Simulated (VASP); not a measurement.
Level of theory: LDA (Ceperley-Alder, Perdew-Zunger), VASP's LDA PAW potentials (set 64) (plane waves; VASP).

Input for VASP

File POSCAR:
```
Rb2Te
1
    0.0000000000     4.1413630575     4.1413630575
    4.1413630575     0.0000000000     4.1413630575
    4.1413630575     4.1413630575     0.0000000000
Rb Te
2 1
Direct
  0.2500000000   0.2500000000   0.2500000000
  0.7500000000   0.7500000000   0.7500000000
  0.0000000000   0.0000000000   0.0000000000
```

File KPOINTS:
```
Regular mesh
0
gamma
5 5 5
0 0 0
```

**INCAR**
```
# general
SYSTEM  = Rb2Te
PREC    = Accurate
ENCUT   = 400
LREAL   = .FALSE.
LASPH   = .TRUE.

# electronic loop
EDIFF   = 1E-7
NELM    = 100
ALGO    = Normal
LMAXMIX = 4

# smearing
ISMEAR  = -5

# ions
ISIF    = 2

# output
LWAVE   = .FALSE.
LCHARG  = .TRUE.
LORBIT  = 11
NEDOS   = 601

# other
LEFG    = .TRUE.
```

POTCAR, in this order: Rb_sv Te (LDA.64 set). Program: vasp_std.

**Question.** What does the run give for the energy per atom (σ→0)?

**Answer.** 
```json
{
 "energy per atom (σ→0)": "-2.993 eV/atom"
}
```

OSZICAR:
```
...
DAV:   9    -0.897878924399E+01    0.14657E-02   -0.12058E-02   424   0.436E-01    0.188E-01
DAV:  10    -0.897931475578E+01   -0.52551E-03   -0.13285E-03   432   0.128E-01    0.760E-02
DAV:  11    -0.897981387573E+01   -0.49912E-03   -0.58241E-04   352   0.116E-01    0.180E-02
DAV:  12    -0.897984060296E+01   -0.26727E-04   -0.13731E-04   440   0.540E-02    0.907E-03
DAV:  13    -0.897983815023E+01    0.24527E-05   -0.20667E-05   384   0.169E-02    0.618E-03
DAV:  14    -0.897983816518E+01   -0.14950E-07   -0.22178E-06   440   0.686E-03    0.150E-03
DAV:  15    -0.897983818035E+01   -0.15164E-07   -0.10427E-07   328   0.160E-03
   1 F= -.89798382E+01 E0= -.89798382E+01  d E =0.000000E+00
```

The structure comes from a computed database's Rb2Te entry (Fm-3m); how it stands against other phases isn't given here. It was relaxed first, which changed the volume by -9 %.
